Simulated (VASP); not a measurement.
```
CELL_PARAMETERS angstrom
      2.84010     1.63973     2.32944
     -2.84010     1.63973     2.32944
      0.00000    -3.27946     2.32944
ATOMIC_POSITIONS crystal
  K  0.98621 0.98621 0.98621
  Nb 0.49830 0.49830 0.49830
  O  0.96743 0.47077 0.47077
  O  0.47077 0.96743 0.47077
  O  0.47077 0.47077 0.96743
```

These are r2SCAN meta-GGA with spin-orbit coupling, VASP's PBE PAW potentials (set 64) (plane waves; VASP) values and carry that method's errors. Settings: 520 eV cut-off, 5×5×5 Γ-centred mesh, Gaussian smearing of 0.050 eV, potentials K_sv Nb_sv O.

The path is coarsely sampled, so an indirect gap can come out somewhat too large.

Q: What does the run give for the energy per atom (σ→0), band gap (over mesh and band path) with the smallest direct gap where there is one?

A: 
| Item | Value |
|---|---|
| band gap (over mesh and band path) | 2.68 eV |
| smallest direct gap (over mesh and band path) | 3.58 eV |
| energy per atom (σ→0) | -12.574 eV/atom |

The structure comes from a computed database's KNbO3 entry (R3m); how it stands against other phases isn't given here. It was relaxed first.
